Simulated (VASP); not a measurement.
VASP ran on this input.

**KPOINTS**
```
Automatic mesh
0
Gamma
10 10 5
0 0 0
```

### INCAR
```
SYSTEM = Zr
PREC = Accurate
ENCUT = 400
EDIFF = 1E-6
NELM = 100
ALGO = Normal
LREAL = .FALSE.
LASPH = .TRUE.
ISMEAR = 1
SIGMA = 0.1
GGA = PE
LMAXMIX = 4
LWAVE = .FALSE.
LCHARG = .FALSE.
ISIF = 2
IBRION = 2
NSW = 40
EDIFFG = -0.01
```

### POSCAR
```
Zr
1
    1.6473000000    -2.8532070000     0.0000000000
    1.6473000000     2.8532070000     0.0000000000
    0.0000000000     0.0000000000     5.2530000000
Zr
2
Selective dynamics
Direct
  0.3609941678   0.7118523082   0.2500000000 F F F
  0.6666670000   0.3333330000   0.7500000000 F F F
```

POTCAR, in this order: Zr_sv (PBE.64 set). Program: vasp_std.

The resulting files:

File standard output:
```
 POSCAR found type information on POSCAR Zr
 POSCAR found :  1 types and       2 ions
 Reading from existing POTCAR
 Reading from existing POTCAR
 LDA part: xc-table for (Slater+PW92), standard interpolation
 POSCAR, INCAR and KPOINTS ok, starting setup
 WAVECAR not read
 entering main loop
       N       E                     dE             d eps       ncg     rms          rms(c)
DAV:   1     0.180259611928E+03    0.18026E+03   -0.12030E+04  5032   0.122E+03
DAV:   2    -0.502534550874E+01   -0.18528E+03   -0.18370E+03  6280   0.368E+02
DAV:   3    -0.175960022476E+02   -0.12571E+02   -0.12501E+02  9616   0.686E+01
DAV:   4    -0.177815581120E+02   -0.18556E+00   -0.18553E+00  5464   0.975E+00
DAV:   5    -0.177862282425E+02   -0.46701E-02   -0.46701E-02  7992   0.107E+00    0.129E+01
DAV:   6    -0.171208311061E+02    0.66540E+00   -0.10806E+00  5184   0.888E+00    0.486E+00
DAV:   7    -0.169890061333E+02    0.13182E+00   -0.66775E-01  7296   0.605E+00    0.114E+00
DAV:   8    -0.169936484680E+02   -0.46423E-02   -0.38020E-02  6720   0.159E+00    0.311E-01
DAV:   9    -0.169938893438E+02   -0.24088E-03   -0.25419E-03  5936   0.518E-01    0.374E-02
DAV:  10    -0.169938405804E+02    0.48763E-04   -0.71691E-05  7424   0.533E-02    0.240E-02
DAV:  11    -0.169938397245E+02    0.85590E-06   -0.12157E-05  5952   0.426E-02    0.387E-03
DAV:  12    -0.169938398391E+02   -0.11459E-06   -0.29290E-07  4136   0.467E-03
   1 F= -.16993840E+02 E0= -.16994286E+02  d E =-.169938E+02
 curvature:   0.00 expect dE= 0.000E+00 dE for cont linesearch  0.000E+00
 trial: gam= 0.00000 g(F)=  0.000E+00 g(S)=  0.000E+00 ort = 0.000E+00 (trialstep = 0.100E+01)
 search vector abs. value=  0.100E-09
 reached required accuracy - stopping structural energy minimisation
```

OUTCAR:
```
------------------------ aborting loop because EDIFF is reached ----------------------------------------
  FORCE on cell =-STRESS in cart. coord.  units (eV):
  Direction    XX          YY          ZZ          XY          YZ          ZX
  --------------------------------------------------------------------------------------
  Total       -1.3922255     -1.5536753     -1.6326422      0.1770915      0.0000000      0.0000000
  in kB      -45.1727779    -50.4112491    -52.9734463      5.7459892      0.0000000      0.0000000
  external PRESSURE =     -49.5191578 kB  Pullay stress =       0.0000000 kB
  volume of cell :       49.38
      direct lattice vectors                 reciprocal lattice vectors
     1.647300000 -2.853207000  0.000000000     0.303526984 -0.175241404  0.000000000
     1.647300000  2.853207000  0.000000000     0.303526984  0.175241404  0.000000000
     0.000000000  0.000000000  5.253000000     0.000000000  0.000000000  0.190367409
 POSITION                                       TOTAL-FORCE (eV/Angst)
 -----------------------------------------------------------------------------------
      1.76730      1.00107      1.31325        -0.168721     -0.072130      0.000000
      1.64730     -0.95107      3.93975         0.168721      0.072130     -0.000000
 -----------------------------------------------------------------------------------
    total drift:                                0.000003     -0.000001      0.000000
  FREE ENERGIE OF THE ION-ELECTRON SYSTEM (eV)
  ---------------------------------------------------
  free  energy   TOTEN  =       -16.9938398391 eV

  energy  without entropy=      -16.9951776130  energy(sigma->0) =      -16.99428576

 reached required accuracy - stopping structural energy minimisation
```
(Selected blocks of OUTCAR.)

### Question
Read input and log: which fault does this run have?
A) ISPIN is misspelt, so the run is not spin-polarised
B) selective dynamics freezes every atom
C) Methfessel-Paxton smearing was used on a material with a gap
D) the lattice was typed in bohr, and VASP reads ångström

### Answer
B, selective dynamics freezes every atom. The run ends without an error. Against the sound run, the energy per atom (σ→0) goes up by 0.006 eV/atom; the pressure drops by 0.04 GPa; the largest force goes up by 0.181 eV/Å.

To mend it, correct POSCAR.
POSCAR:
```
Zr
1
    1.6473000000    -2.8532070000     0.0000000000
    1.6473000000     2.8532070000     0.0000000000
    0.0000000000     0.0000000000     5.2530000000
Zr
2
Direct
  0.3609941678   0.7118523082   0.2500000000
  0.6666670000   0.3333330000   0.7500000000
```
The mended run (PBE GGA, plane waves, VASP's PBE PAW potentials (set 64)) converges, and its OSZICAR ends with
```
   5 F= -.17005993E+02 E0= -.17006731E+02  d E =-.121529E-01
```

The compound is Zr in the hcp structure. The cell was not relaxed at this level, atoms are displaced from their ideal sites.
